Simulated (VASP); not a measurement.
These are PBE GGA, VASP's PBE PAW potentials (set 64) (plane waves; VASP) values and carry that method's errors.

A VASP calculation is set up with these files.

**INCAR**
```
# general
SYSTEM =Al26As27
PREC   =Normal
ENCUT  =400   # plane-wave cut-off (eV)
LREAL  =Auto   # projection in real space or not
LASPH  =.TRUE.
ISYM   =0

# electronic loop
EDIFF  =1E-5   # SCF stop (eV)
NELM   =100   # most electronic steps
NELMIN =4
ALGO   =Fast
LMAXMIX=4

# smearing
ISMEAR =0
SIGMA  =0.05   # width (eV)

# functional
GGA    =PE   # PBE

# spin
ISPIN  =2
NUPDOWN=1

# ions
IBRION =2   # conjugate gradients
NSW    =60
ISIF   =2
EDIFFG =-0.03   # ionic stop

# output
LWAVE  =.FALSE.
LCHARG =.FALSE.
LORBIT =10
```

**POSCAR**
```
Al26As27
1
    0.0000000000     8.5986590586     8.5986590586
    8.5986590586     0.0000000000     8.5986590586
    8.5986590586     8.5986590586     0.0000000000
Al As
26 27
Direct
  0.0000000000   0.0000000000   0.0000000000
  0.0000000000   0.0000000000   0.3333330000
  0.0000000000   0.0000000000   0.6666670000
  0.0000000000   0.3333330000   0.0000000000
  0.0000000000   0.3333330000   0.3333330000
  0.0000000000   0.3333330000   0.6666670000
  0.0000000000   0.6666670000   0.0000000000
  0.0000000000   0.6666670000   0.3333330000
  1.0000000000   0.6666670000   0.6666670000
  0.3333330000   0.0000000000   0.0000000000
  0.3333330000   0.0000000000   0.3333330000
  0.3333330000   0.0000000000   0.6666670000
  0.3333330000   0.3333330000   0.0000000000
  0.3333330000   0.3333330000   0.3333330000
  0.3333330000   0.6666670000   0.0000000000
  0.3333330000   0.6666670000   0.3333330000
  0.3333330000   0.6666670000   0.6666670000
  0.6666670000   0.0000000000   0.0000000000
  0.6666670000   0.0000000000   0.3333330000
  0.6666670000   1.0000000000   0.6666670000
  0.6666670000   0.3333330000   0.0000000000
  0.6666670000   0.3333330000   0.3333330000
  0.6666670000   0.3333330000   0.6666670000
  0.6666670000   0.6666670000   0.0000000000
  0.6666670000   0.6666670000   0.3333330000
  0.6666670000   0.6666670000   0.6666670000
  0.2500000000   0.2500000000   0.2500000000
  0.2473380000   0.2498430000   0.5817020000
  0.2500480000   0.2460450000   0.9212880000
  0.2500000000   0.5833330000   0.2500000000
  0.2486130000   0.5815360000   0.5893830000
  0.2500000000   0.5833330000   0.9166670000
  0.2500000000   0.9166670000   0.2500000000
  0.2500000000   0.9166670000   0.5833330000
  0.2500000000   0.9166670000   0.9166670000
  0.5833330000   0.2500000000   0.2500000000
  0.5820050000   0.2459570000   0.5830250000
  0.5833330000   0.2500000000   0.9166670000
  0.5833330000   0.5833330000   0.2500000000
  0.5833330000   0.5833330000   0.5833330000
  0.5833330000   0.5833330000   0.9166670000
  0.5833330000   0.9166670000   0.2500000000
  0.5833330000   0.9166670000   0.5833330000
  0.5833330000   0.9166670000   0.9166670000
  0.9166670000   0.2500000000   0.2500000000
  0.9166670000   0.2500000000   0.5833330000
  0.9166670000   0.2500000000   0.9166670000
  0.9166670000   0.5833330000   0.2500000000
  0.9166670000   0.5833330000   0.5833330000
  0.9166670000   0.5833330000   0.9166670000
  0.9166670000   0.9166670000   0.2500000000
  0.9166670000   0.9166670000   0.5833330000
  0.9166670000   0.9166670000   0.9166670000
```

File KPOINTS:
```
K-points
0
Gamma
  1 1 1
```

POTCAR, in this order: Al As (PBE.64 set). Program: vasp_gam. The INCAR's line for the spin-polarised start is left out here.

The run wrote:

**OSZICAR**
```
...
RMM:  11    -0.235370533658E+03    0.23135E-05   -0.80482E-06   323   0.446E-03
   5 F= -.23537053E+03 E0= -.23534235E+03  d E =-.728603E-02  mag=     1.0000
       N       E                     dE             d eps       ncg     rms          rms(c)
DAV:   1    -0.235372565453E+03   -0.20295E-02   -0.31804E-01   548   0.106E+00    0.159E-01
RMM:   2    -0.235374277933E+03   -0.17125E-02   -0.18981E-02   536   0.252E-01    0.889E-02
RMM:   3    -0.235374717275E+03   -0.43934E-03   -0.34675E-03   561   0.107E-01    0.122E-01
RMM:   4    -0.235374544989E+03    0.17229E-03   -0.56431E-04   560   0.455E-02    0.492E-02
RMM:   5    -0.235374544456E+03    0.53294E-06   -0.17202E-04   537   0.268E-02    0.510E-02
RMM:   6    -0.235374647511E+03   -0.10306E-03   -0.97775E-05   491   0.177E-02    0.801E-02
RMM:   7    -0.235374651560E+03   -0.40493E-05   -0.14731E-05   335   0.767E-03
   6 F= -.23537465E+03 E0= -.23534658E+03  d E =-.114039E-01  mag=     1.0000
       N       E                     dE             d eps       ncg     rms          rms(c)
DAV:   1    -0.235374692267E+03   -0.44757E-04   -0.32677E-02   624   0.342E-01    0.977E-02
RMM:   2    -0.235376040258E+03   -0.13480E-02   -0.25055E-03   536   0.911E-02    0.234E-01
RMM:   3    -0.235375818658E+03    0.22160E-03   -0.41719E-04   567   0.376E-02    0.215E-01
RMM:   4    -0.235374740853E+03    0.10778E-02   -0.10474E-03   561   0.529E-02    0.363E-02
RMM:   5    -0.235374744759E+03   -0.39053E-05   -0.67311E-05   469   0.183E-02
   7 F= -.23537474E+03 E0= -.23534657E+03  d E =-.114971E-01  mag=     1.0000
       N       E                     dE             d eps       ncg     rms          rms(c)
DAV:   1    -0.235378432480E+03   -0.36916E-02   -0.26677E-01   548   0.917E-01    0.139E-01
RMM:   2    -0.235380193652E+03   -0.17612E-02   -0.14260E-02   536   0.205E-01    0.156E-01
RMM:   3    -0.235380829477E+03   -0.63582E-03   -0.27503E-03   560   0.895E-02    0.191E-01
RMM:   4    -0.235381429169E+03   -0.59969E-03   -0.49892E-04   564   0.409E-02    0.237E-01
RMM:   5    -0.235380081922E+03    0.13472E-02   -0.12532E-03   574   0.579E-02    0.765E-02
RMM:   6    -0.235380044428E+03    0.37494E-04   -0.12705E-04   502   0.207E-02    0.643E-02
RMM:   7    -0.235380081985E+03   -0.37557E-04   -0.87869E-05   458   0.150E-02    0.752E-02
RMM:   8    -0.235380189342E+03   -0.10736E-03   -0.37498E-05   383   0.101E-02    0.998E-02
RMM:   9    -0.235379979611E+03    0.20973E-03   -0.45026E-04   624   0.297E-02    0.238E-02
RMM:  10    -0.235379967845E+03    0.11766E-04   -0.15794E-05   332   0.708E-03    0.109E-02
RMM:  11    -0.235379964198E+03    0.36467E-05   -0.22197E-05   353   0.595E-03
   8 F= -.23537996E+03 E0= -.23535178E+03  d E =-.521944E-02  mag=     1.0000
       N       E                     dE             d eps       ncg     rms          rms(c)
DAV:   1    -0.235378311856E+03    0.16560E-02   -0.78162E-01   560   0.157E+00    0.222E-01
RMM:   2    -0.235382333524E+03   -0.40217E-02   -0.41115E-02   536   0.348E-01    0.117E-01
RMM:   3    -0.235383316720E+03   -0.98320E-03   -0.75333E-03   570   0.148E-01    0.165E-01
RMM:   4    -0.235383037390E+03    0.27933E-03   -0.10178E-03   556   0.622E-02    0.754E-02
RMM:   5    -0.235383054827E+03   -0.17437E-04   -0.38431E-04   540   0.386E-02    0.821E-02
RMM:   6    -0.235383493115E+03   -0.43829E-03   -0.31663E-04   533   0.310E-02    0.151E-01
RMM:   7    -0.235383152865E+03    0.34025E-03   -0.19245E-04   512   0.238E-02    0.108E-01
RMM:   8    -0.235382947105E+03    0.20576E-03   -0.31113E-04   551   0.275E-02    0.205E-02
RMM:   9    -0.235382957774E+03   -0.10669E-04   -0.24466E-05   353   0.998E-03    0.286E-02
RMM:  10    -0.235382960975E+03   -0.32012E-05   -0.47260E-06   311   0.425E-03
   9 F= -.23538296E+03 E0= -.23535479E+03  d E =-.821622E-02  mag=     1.0000
       N       E                     dE             d eps       ncg     rms          rms(c)
DAV:   1    -0.235384945485E+03   -0.19877E-02   -0.25964E-01   576   0.878E-01    0.121E-01
RMM:   2    -0.235386393064E+03   -0.14476E-02   -0.13337E-02   536   0.191E-01    0.105E-01
RMM:   3    -0.235386784860E+03   -0.39180E-03   -0.25297E-03   569   0.815E-02    0.124E-01
RMM:   4    -0.235387140736E+03   -0.35588E-03   -0.40761E-04   541   0.377E-02    0.166E-01
RMM:   5    -0.235386571695E+03    0.56904E-03   -0.39521E-04   542   0.345E-02    0.643E-02
RMM:   6    -0.235386497696E+03    0.73998E-04   -0.11192E-04   479   0.183E-02    0.383E-02
RMM:   7    -0.235386502892E+03   -0.51956E-05   -0.90969E-05   460   0.133E-02
  10 F= -.23538650E+03 E0= -.23535833E+03  d E =-.354192E-02  mag=     1.0000
       N       E                     dE             d eps       ncg     rms          rms(c)
DAV:   1    -0.235379208989E+03    0.72887E-02   -0.17160E+00   548   0.226E+00    0.315E-01
RMM:   2    -0.235388287420E+03   -0.90784E-02   -0.85617E-02   536   0.487E-01    0.256E-01
RMM:   3    -0.235390048135E+03   -0.17607E-02   -0.15999E-02   569   0.206E-01    0.251E-01
RMM:   4    -0.235390199284E+03   -0.15115E-03   -0.22385E-03   546   0.893E-02    0.223E-01
RMM:   5    -0.235390247659E+03   -0.48376E-04   -0.55124E-04   604   0.431E-02    0.226E-01
RMM:   6    -0.235390402347E+03   -0.15469E-03   -0.11322E-04   458   0.208E-02    0.242E-01
RMM:   7    -0.235389936388E+03    0.46596E-03   -0.25802E-04   543   0.259E-02    0.198E-01
RMM:   8    -0.235390362200E+03   -0.42581E-03   -0.81212E-03   903   0.121E-01    0.274E-01
RMM:   9    -0.235390670376E+03   -0.30818E-03   -0.43153E-04   612   0.290E-02    0.319E-01
RMM:  10    -0.235390138662E+03    0.53171E-03   -0.19113E-04   526   0.202E-02    0.308E-01
RMM:  11    -0.235390211798E+03   -0.73136E-04   -0.29923E-04   568   0.258E-02    0.325E-01
RMM:  12    -0.235389759877E+03    0.45192E-03   -0.32817E-04   607   0.270E-02    0.315E-01
RMM:  13    -0.235390143493E+03   -0.38362E-03   -0.19405E-04   540   0.186E-02    0.328E-01
RMM:  14    -0.235389718872E+03    0.42462E-03   -0.18806E-04   550   0.213E-02    0.267E-01
RMM:  15    -0.235389493744E+03    0.22513E-03   -0.16289E-04   547   0.187E-02    0.229E-01
RMM:  16    -0.235389369413E+03    0.12433E-03   -0.94947E-05   502   0.146E-02    0.194E-01
RMM:  17    -0.235389084742E+03    0.28467E-03   -0.83544E-04   747   0.402E-02    0.770E-02
RMM:  18    -0.235389062648E+03    0.22094E-04   -0.32736E-05   354   0.945E-03    0.587E-02
RMM:  19    -0.235389042924E+03    0.19724E-04   -0.51432E-05   436   0.106E-02    0.325E-02
RMM:  20    -0.235389035929E+03    0.69952E-05   -0.47830E-05   427   0.989E-03
  11 F= -.23538904E+03 E0= -.23536085E+03  d E =-.607495E-02  mag=     1.0000
       N       E                     dE             d eps       ncg     rms          rms(c)
DAV:   1    -0.235388743360E+03    0.29956E-03   -0.92484E-02   560   0.525E-01    0.718E-02
RMM:   2    -0.235389226894E+03   -0.48353E-03   -0.46263E-03   536   0.113E-01    0.569E-02
RMM:   3    -0.235389310878E+03   -0.83985E-04   -0.84158E-04   569   0.475E-02    0.525E-02
RMM:   4    -0.235389276730E+03    0.34149E-04   -0.10479E-04   453   0.196E-02    0.225E-02
RMM:   5    -0.235389267263E+03    0.94668E-05   -0.46794E-05   419   0.123E-02
  12 F= -.23538927E+03 E0= -.23536108E+03  d E =-.630629E-02  mag=     1.0000
       N       E                     dE             d eps       ncg     rms          rms(c)
DAV:   1    -0.235390283849E+03   -0.10071E-02   -0.47968E-02   560   0.446E-01    0.809E-02
RMM:   2    -0.235390804010E+03   -0.52016E-03   -0.33051E-03   536   0.113E-01    0.111E-01
RMM:   3    -0.235391274617E+03   -0.47061E-03   -0.65921E-04   547   0.511E-02    0.170E-01
RMM:   4    -0.235390732602E+03    0.54201E-03   -0.39184E-04   542   0.364E-02    0.951E-02
RMM:   5    -0.235390578203E+03    0.15440E-03   -0.18690E-04   517   0.237E-02    0.328E-02
RMM:   6    -0.235390565324E+03    0.12879E-04   -0.32096E-05   365   0.108E-02    0.219E-02
RMM:   7    -0.235390562177E+03    0.31477E-05   -0.75706E-05   476   0.131E-02
  13 F= -.23539056E+03 E0= -.23536238E+03  d E =-.129491E-02  mag=     1.0000
```

File OUTCAR:
```
------------------------ aborting loop because EDIFF is reached ----------------------------------------
  FORCE on cell =-STRESS in cart. coord.  units (eV):
  Direction    XX          YY          ZZ          XY          YZ          ZX
  --------------------------------------------------------------------------------------
  Total        8.3650805      8.3986747      8.5076883     -0.1723394      0.0803389     -0.0740359
  in kB       10.5404348     10.5827652     10.7201280     -0.2171566      0.1012312     -0.0932890
  external PRESSURE =      10.6144426 kB  Pullay stress =       0.0000000 kB
  volume of cell :     1271.52
      direct lattice vectors                 reciprocal lattice vectors
     0.000000000  8.598659059  8.598659059    -0.058148602  0.058148602  0.058148602
     8.598659059  0.000000000  8.598659059     0.058148602 -0.058148602  0.058148602
     8.598659059  8.598659059  0.000000000     0.058148602  0.058148602 -0.058148602
  FREE ENERGIE OF THE ION-ELECTRON SYSTEM (eV)
  ---------------------------------------------------
  free  energy   TOTEN  =      -235.3905621766 eV

  energy  without entropy=     -235.3341980228  energy(sigma->0) =     -235.36238010

 total charge

# of ion       s       p       d       tot
------------------------------------------
    1        0.382   0.367   0.000   0.749
    2        0.383   0.368   0.000   0.750
    3        0.383   0.368   0.000   0.750
    4        0.386   0.369   0.000   0.755
    5        0.383   0.368   0.000   0.750
    6        0.386   0.369   0.000   0.755
    7        0.382   0.367   0.000   0.749
    8        0.382   0.367   0.000   0.749
    9        0.386   0.369   0.000   0.755
   10        0.386   0.370   0.000   0.755
   11        0.383   0.368   0.000   0.750
   12        0.386   0.369   0.000   0.755
   13        0.386   0.369   0.000   0.755
   14        0.386   0.369   0.000   0.755
   15        0.383   0.366   0.000   0.749
   16        0.386   0.369   0.000   0.755
   17        0.386   0.369   0.000   0.755
   18        0.382   0.367   0.000   0.749
   19        0.382   0.367   0.000   0.749
   20        0.386   0.370   0.000   0.756
   21        0.383   0.367   0.000   0.749
   22        0.386   0.371   0.000   0.757
   23        0.386   0.371   0.000   0.757
   24        0.383   0.366   0.000   0.749
   25        0.382   0.367   0.000   0.749
   26        0.383   0.366   0.000   0.749
   27        1.181   1.680   0.021   2.883
   28        1.208   1.605   0.018   2.831
   29        1.208   1.604   0.018   2.830
   30        1.169   1.712   0.020   2.901
   31        1.208   1.605   0.018   2.832
   32        1.169   1.711   0.020   2.901
   33        1.181   1.682   0.022   2.885
   34        1.181   1.682   0.021   2.884
   35        1.169   1.711   0.020   2.900
   36        1.169   1.712   0.020   2.902
   37        1.208   1.600   0.017   2.826
   38        1.169   1.713   0.020   2.902
   39        1.169   1.713   0.020   2.902
   40        1.169   1.713   0.020   2.902
   41        1.169   1.712   0.020   2.901
   42        1.169   1.710   0.020   2.899
   43        1.169   1.712   0.020   2.901
   44        1.169   1.712   0.020   2.901
   45        1.181   1.682   0.022   2.884
   46        1.181   1.683   0.022   2.885
   47        1.169   1.711   0.020   2.900
   48        1.169   1.710   0.020   2.900
   49        1.169   1.711   0.020   2.901
   50        1.169   1.711   0.020   2.900
   51        1.169   1.710   0.020   2.899
   52        1.181   1.683   0.022   2.885
   53        1.169   1.710   0.020   2.899
--------------------------------------------------
tot         41.777  55.169   0.546  97.492

 magnetization (x)

# of ion       s       p       d       tot
------------------------------------------
    1        0.000  -0.000   0.000   0.000
    2       -0.000  -0.001   0.000  -0.001
    3       -0.000  -0.001   0.000  -0.001
    4       -0.000   0.004   0.000   0.003
    5       -0.000  -0.001   0.000  -0.001
    6       -0.000   0.004   0.000   0.004
    7        0.000  -0.000   0.000   0.000
    8        0.000  -0.000   0.000   0.000
    9       -0.000   0.004   0.000   0.004
   10       -0.000  -0.000   0.000  -0.001
   11       -0.000  -0.000   0.000  -0.000
   12       -0.000  -0.000   0.000  -0.001
   13       -0.000  -0.000   0.000  -0.001
   14       -0.000  -0.000   0.000  -0.001
   15       -0.000  -0.000   0.000  -0.000
   16       -0.000  -0.000   0.000  -0.001
   17       -0.000  -0.000   0.000  -0.001
   18       -0.000   0.000   0.000   0.000
   19       -0.000   0.000   0.000   0.000
   20       -0.002   0.000   0.000  -0.002
   21       -0.000  -0.000   0.000  -0.000
   22       -0.002   0.000   0.000  -0.002
   23       -0.002   0.000   0.000  -0.002
   24       -0.000  -0.000   0.000  -0.000
   25       -0.000   0.000   0.000   0.000
   26       -0.000  -0.000   0.000  -0.000
   27        0.000   0.003  -0.000   0.003
   28        0.001   0.033   0.000   0.034
...
```
(Selected blocks of OUTCAR.)

CONTCAR:
```
Al26As27
   1.00000000000000
     0.0000000000000000    8.5986590585999991    8.5986590585999991
     8.5986590585999991    0.0000000000000000    8.5986590585999991
     8.5986590585999991    8.5986590585999991    0.0000000000000000
  Al              As
    26    27
Direct
     0.0003103314119912    0.0004427005527012    0.9996157449034525
     0.9996443949272363    0.9995679520092906    0.3334012853160812
     0.9994736692109036    0.9997307004162382    0.6674057665881552
     0.0002473578304421    0.3333940606491674    0.9995520934418618
     0.9993623697725893    0.3340866481011473    0.3332481135615807
     0.0003797441194830    0.3332842273477325    0.6665519349969060
     0.0003483928068519    0.6660989186200437    0.9997178278366318
     0.0002223903806865    0.6662029176739763    0.3340297306267401
     0.0012989245090827    0.6654516140243137    0.6666685589045289
     0.3331563409677102    0.0003565058183742    0.9997218557875813
     0.3339808855973969    0.9995115490254866    0.3332875970124465
     0.3332720998604228    0.0002404700760839    0.6670349842484712
     0.3331103067187461    0.3337013700301069    0.9992225797217376
     0.3332356401843317    0.3335304703052543    0.3340880895526311
     0.3331411966533605    0.6665648424288443    0.0003710490895810
     0.3331410010361230    0.6654462820467228    0.3345704830799447
     0.3328279820068942    0.6653559752347411    0.6668480858005670
     0.6664374018452153    0.0000576507288253    0.9996552961712422
     0.6663940158842709    0.0002095668727718    0.3336530941920825
     0.6656657479496045    0.9987602853114804    0.6677900631329313
     0.6668073070356481    0.3333034405160010    0.9998150842818827
     0.6654661997978172    0.3343678214702623    0.3321654472853605
     0.6653617543790852    0.3348109555141709    0.6681017523431999
     0.6667071404314237    0.6663221613012718    0.0002569280345007
     0.6664283599976915    0.6661539723334774    0.3337334457843233
     0.6667508060354245    0.6663380115603766    0.6667833497534199
     0.2494103979342856    0.2496144065431086    0.2505343694968186
     0.2462829253289142    0.2463830465654697    0.5801841598729780
     0.2461350231116790    0.2464202098229791    0.9274266781697328
     0.2500252718631306    0.5831888712337190    0.2501752653766327
     0.2474541044959170    0.5902779531584726    0.5809125878003167
     0.2501561462858555    0.5833322129861130    0.9166232225096084
     0.2495873740879513    0.9165136064590438    0.2507398016613597
     0.2494675331189485    0.9165457414924735    0.5832866454948328
     0.2501586299439210    0.9165023454933280    0.9168243988949997
     0.5828568086802359    0.2501468189340570    0.2497533007451368
     0.5981999220377253    0.2451212803533900    0.5785418427516581
     0.5827564319806130    0.2500005313116680    0.9173166829294417
     0.5828572524995512    0.5835749697187084    0.2500570984614369
     0.5825136965162828    0.5839551533496067    0.5835767497842790
     0.5831933464879616    0.5832435616739824    0.9168187237898227
     0.5836435702235155    0.9164109144027545    0.2499104821155948
     0.5829745445167772    0.9163430105122968    0.5835671011281703
     0.5828213003176792    0.9163344147942689    0.9171516932754482
     0.9161089924378442    0.2497065092135042    0.2507946625452048
     0.9158929019827740    0.2498544777628214    0.5832991796793332
     0.9165498063667925    0.2502563428668025    0.9164785035708480
     0.9165383511792214    0.5836302577691732    0.2500098980610327
     0.9165416312536000    0.5831317595063426    0.5837582266462917
     0.9165069517194416    0.5832153125011549    0.9166485551117283
     0.9165753912149280    0.9165201277875773    0.2499222192085448
     0.9163532376464926    0.9167512589817017    0.5834635830916807
     0.9166046954175209    0.9164488348366117    0.9169991263792168
```

The supercell is sampled at Γ alone, which is coarse: total energies, pressure and levels can be off, energies of defects by several tenths of an eV. The run is spin-polarised with its total moment held at 1 μB (NUPDOWN), so that moment is set and not found.

The cell is a supercell of zincblende AlAs with one Al atom removed: a neutral Al vacancy, relaxed at fixed cell.
